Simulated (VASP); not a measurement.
VASP input:

**INCAR**
```
SYSTEM = Tc
PREC = Accurate
ENCUT = 400
EDIFF = 1E-6
NELM = 100
ALGO = Normal
LREAL = .FALSE.
LASPH = .TRUE.
ISMEAR = 1
SIGMA = 0.1
GGA = PE
LMAXMIX = 4
LWAVE = .FALSE.
LCHARG = .FALSE.
ISIF = 2
IBRION = 2
NSW = 40
EDIFFG = 0.01
```

POSCAR:
```
Tc
1
    1.3974000000    -2.4203680000     0.0000000000
    1.3974000000     2.4203680000     0.0000000000
    0.0000000000     0.0000000000     4.4778000000
Tc
2
Direct
  0.3659408750   0.7199328906   0.2500000000
  0.6666670000   0.3333330000   0.7500000000
```

### KPOINTS
```
Automatic mesh
0
Gamma
11 11 6
0 0 0
```

POTCAR, in this order: Tc_pv (PBE.64 set). Program: vasp_std.

What VASP printed:

### standard output
```
 POSCAR found type information on POSCAR Tc
 POSCAR found :  1 types and       2 ions
 Reading from existing POTCAR
 Reading from existing POTCAR
 LDA part: xc-table for (Slater+PW92), standard interpolation
 POSCAR, INCAR and KPOINTS ok, starting setup
 WAVECAR not read
 entering main loop
       N       E                     dE             d eps       ncg     rms          rms(c)
DAV:   1     0.277487440325E+03    0.27749E+03   -0.14683E+04  8408   0.131E+03
DAV:   2    -0.152015495174E+02   -0.29269E+03   -0.28985E+03  9175   0.413E+02
DAV:   3    -0.220602857594E+02   -0.68587E+01   -0.66891E+01 10260   0.738E+01
DAV:   4    -0.221285390464E+02   -0.68253E-01   -0.67799E-01  9199   0.687E+00
DAV:   5    -0.221291263012E+02   -0.58725E-03   -0.58719E-03  9229   0.627E-01    0.215E+01
DAV:   6    -0.207595769436E+02    0.13695E+01   -0.36485E+00  8880   0.183E+01    0.596E+00
DAV:   7    -0.206275038851E+02    0.13207E+00   -0.53857E-01  9559   0.626E+00    0.817E-01
DAV:   8    -0.206186704875E+02    0.88334E-02   -0.89339E-03  8628   0.993E-01    0.211E-01
DAV:   9    -0.206186721203E+02   -0.16328E-05   -0.48406E-04  9976   0.184E-01    0.229E-02
DAV:  10    -0.206186739746E+02   -0.18544E-05   -0.24996E-05  8813   0.426E-02    0.115E-02
DAV:  11    -0.206186731645E+02    0.81014E-06   -0.25372E-06  5898   0.167E-02
   1 F= -.20618673E+02 E0= -.20618443E+02  d E =-.206187E+02
 curvature:   0.00 expect dE= 0.000E+00 dE for cont linesearch  0.000E+00
 trial: gam= 0.00000 g(F)=  0.701E-02 g(S)=  0.000E+00 ort = 0.000E+00 (trialstep = 0.100E+01)
 search vector abs. value=  0.701E-02
 bond charge predicted
       N       E                     dE             d eps       ncg     rms          rms(c)
DAV:   1    -0.206164163736E+02    0.22576E-02   -0.34243E+00 10522   0.292E+01    0.195E-01
DAV:   2    -0.206251299889E+02   -0.87136E-02   -0.93501E-02  8313   0.305E+00    0.102E-01
DAV:   3    -0.206250833360E+02    0.46653E-04   -0.73451E-04 10425   0.285E-01    0.566E-02
DAV:   4    -0.206250545741E+02    0.28762E-04   -0.69086E-05  9580   0.127E-01    0.142E-02
DAV:   5    -0.206250548026E+02   -0.22849E-06   -0.34056E-06  7898   0.210E-02
   2 F= -.20625055E+02 E0= -.20624770E+02  d E =-.638164E-02
 ZBRENT: can't locate minimum, use default step
 trial-energy change:   -0.006382  1 .order   -0.006388   -0.007011   -0.005765
 step:   4.0000(harm=  5.6259)  dis= 0.04703  next Energy=   -20.638394 (dE=-0.197E-01)
 bond charge predicted
       N       E                     dE             d eps       ncg     rms          rms(c)
DAV:   1    -0.205482977852E+02    0.76757E-01   -0.30935E+01 10529   0.875E+01    0.621E-01
DAV:   2    -0.206379111643E+02   -0.89613E-01   -0.95739E-01  8310   0.972E+00    0.301E-01
DAV:   3    -0.206374858275E+02    0.42534E-03   -0.70414E-03 10365   0.862E-01    0.184E-01
DAV:   4    -0.206371792854E+02    0.30654E-03   -0.74350E-04  9697   0.386E-01    0.643E-02
DAV:   5    -0.206371798752E+02   -0.58983E-06   -0.38198E-05  8682   0.643E-02    0.115E-02
DAV:   6    -0.206371801600E+02   -0.28475E-06   -0.62745E-07  5264   0.815E-03
   3 F= -.20637180E+02 E0= -.20637525E+02  d E =-.185070E-01
 curvature:  -2.47 expect dE=-0.124E-02 dE for cont linesearch -0.120E-02
 trial: gam=-0.19194 g(F)=  0.501E-03 g(S)=  0.000E+00 ort = 0.185E-02 (trialstep = 0.160E+01)
 search vector abs. value=  0.505E-04
 reached required accuracy - stopping structural energy minimisation
```

File OUTCAR:
```
------------------------ aborting loop because EDIFF is reached ----------------------------------------
  FORCE on cell =-STRESS in cart. coord.  units (eV):
  Direction    XX          YY          ZZ          XY          YZ          ZX
  --------------------------------------------------------------------------------------
  Total       -2.8146121     -2.8240074     -2.6404317      0.0540832      0.0000000      0.0000000
  in kB     -148.8786073   -149.3755723   -139.6653545      2.8607253      0.0000000      0.0000000
  external PRESSURE =    -145.9731780 kB  Pullay stress =       0.0000000 kB
  volume of cell :       30.29
      direct lattice vectors                 reciprocal lattice vectors
     1.397400000 -2.420368000  0.000000000     0.357807357 -0.206580156  0.000000000
     1.397400000  2.420368000  0.000000000     0.357807357  0.206580156  0.000000000
     0.000000000  0.000000000  4.477800000     0.000000000  0.000000000  0.223323954
 POSITION                                       TOTAL-FORCE (eV/Angst)
 -----------------------------------------------------------------------------------
      1.47037      0.83457      1.11945        -0.069480     -0.019169      0.000000
      1.44443     -0.78457      3.35835         0.069480      0.019169     -0.000000
 -----------------------------------------------------------------------------------
    total drift:                               -0.000008      0.000023      0.000000
  FREE ENERGIE OF THE ION-ELECTRON SYSTEM (eV)
  ---------------------------------------------------
  free  energy   TOTEN  =       -20.6371801600 eV

  energy  without entropy=      -20.6382131909  energy(sigma->0) =      -20.63752450

 reached required accuracy - stopping structural energy minimisation
```
(Selected blocks of OUTCAR.)

Task: From input and log, find the fault in this run and mend it.

Result: The cause: EDIFFG is positive, so the stop tests the energy change and not the forces. The run ends without an error. Against the sound run, the energy per atom (σ→0) goes up by 0.001 eV/atom; the pressure decreases by 0.01 GPa; the largest force rises by 0.066 eV/Å. To mend it, set EDIFFG = -0.01.

The mended run (PBE GGA, plane waves, VASP's PBE PAW potentials (set 64)) converges, and its OSZICAR ends with
```
   8 F= -.20638130E+02 E0= -.20638582E+02  d E =-.489277E-04
```

The compound is Tc in the hcp structure. In the starting cell atoms are displaced from their ideal sites.
